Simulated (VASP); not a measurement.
Calculation: AM05 GGA, VASP's PBE PAW potentials (set 64) (plane waves; VASP 6.6.1).

VASP input:

POSCAR:
```
TlCl
7.6390640
  0.5000000274   0.0000000000   0.0000000000
  0.0000000000   0.5000000274   0.0000000000
  0.0000000000   0.0000000000   0.5000000274
Tl Cl
1 1
Cart
  0.0000000000   0.0000000000   0.0000000000
  0.2500000137   0.2500000137   0.2500000137
```

File KPOINTS:
```
k-points along high-symmetry lines
15
Line-mode
Reciprocal
  0.000000   0.000000   0.000000 ! GAMMA
  0.000000   0.500000   0.000000 ! X

  0.000000   0.500000   0.000000 ! X
  0.500000   0.500000   0.000000 ! M

  0.500000   0.500000   0.000000 ! M
  0.000000   0.000000   0.000000 ! GAMMA

  0.000000   0.000000   0.000000 ! GAMMA
  0.500000   0.500000   0.500000 ! R

  0.500000   0.500000   0.500000 ! R
  0.000000   0.500000   0.000000 ! X

  0.500000   0.500000   0.500000 ! R
  0.500000   0.500000   0.000000 ! M
```

**INCAR**
```
! general
SYSTEM   =  TlCl
PREC     =  Accurate
ENCUT    =  520
LREAL    =  .False.
LASPH    =  .True.
ICHARG   =  11

! electronic loop
EDIFF    =  1E-7
NELM     =  100
ALGO     =  Normal
LMAXMIX  =  4

! smearing
ISMEAR   =  0
SIGMA    =  0.05

! functional
GGA      =  AM

! output
LWAVE    =  .False.
LCHARG   =  .False.
LORBIT   =  11
```

POTCAR, in this order: Tl_d Cl (PBE.64 set). Program: vasp_std. Read from the step before: CHGCAR.

The resulting files:

### OSZICAR
```
       N       E                     dE             d eps       ncg     rms          rms(c)
DAV:   1     0.988966053970E+02    0.98897E+02   -0.10348E+04  2576   0.126E+03
DAV:   2    -0.194737140195E+01   -0.10084E+03   -0.97319E+02  3186   0.258E+02
DAV:   3    -0.575323012244E+01   -0.38059E+01   -0.38007E+01  2754   0.454E+01
DAV:   4    -0.578213319792E+01   -0.28903E-01   -0.28902E-01  3018   0.468E+00
DAV:   5    -0.578251463560E+01   -0.38144E-03   -0.38144E-03  2970   0.520E-01
DAV:   6    -0.578252154870E+01   -0.69131E-05   -0.69131E-05  3048   0.692E-02
DAV:   7    -0.578252170582E+01   -0.15712E-06   -0.15717E-06  2958   0.990E-03
DAV:   8    -0.578252170920E+01   -0.33770E-08   -0.33212E-08  2132   0.156E-03
   1 F= -.57825217E+01 E0= -.57825217E+01  d E =-.123435E-11
```

File OUTCAR:
```
 val. band max:        2.7996331800   @ k =   0.0000   0.5000   0.0000

 cond. band min:       4.8079177317   @ k =   0.0000   0.5000   0.0000



 k-point     1 :       0.0000    0.0000    0.0000
  band No.  band energies     occupation
      1     -10.9857      2.00000
      2      -7.1737      2.00000
      3      -7.1737      2.00000
      4      -6.9200      2.00000
      5      -6.9200      2.00000
      6      -6.9200      2.00000
      7      -1.8255      2.00000
      8       1.2312      2.00000
      9       1.2312      2.00000
     10       1.2312      2.00000
     11      10.5555      0.00000
     12      10.5555      0.00000
     13      10.6339      0.00000
     14      10.6339      0.00000

 k-point     2 :       0.0000    0.0357    0.0000
  band No.  band energies     occupation
      1     -10.9825      2.00000
      2      -7.1735      2.00000
      3      -7.1714      2.00000
      4      -6.9211      2.00000
      5      -6.9211      2.00000
      6      -6.9199      2.00000
      7      -1.8385      2.00000
      8       1.2364      2.00000
      9       1.2364      2.00000
     10       1.2419      2.00000
     11      10.2000      0.00000
     12      10.5633      0.00000
     13      10.6176      0.00000
     14      10.6176      0.00000

 k-point     3 :       0.0000    0.0714    0.0000
  band No.  band energies     occupation
      1     -10.9733      2.00000
      2      -7.1730      2.00000
      3      -7.1646      2.00000
      4      -6.9243      2.00000
      5      -6.9243      2.00000
      6      -6.9196      2.00000
      7      -1.8767      2.00000
      8       1.2518      2.00000
      9       1.2518      2.00000
     10       1.2740      2.00000
     11       9.7603      0.00000
     12      10.5694      0.00000
     13      10.5694      0.00000
     14      10.5866      0.00000

 k-point     4 :       0.0000    0.1071    0.0000
  band No.  band energies     occupation
      1     -10.9582      2.00000
...
```

The density is held fixed in this step, so its total energy and stress have no physical meaning. Unless said otherwise, spin-orbit coupling is left out, though it shifts the bands of the heavy elements here.

The compound is TlCl in the CsCl type structure. It was relaxed first.
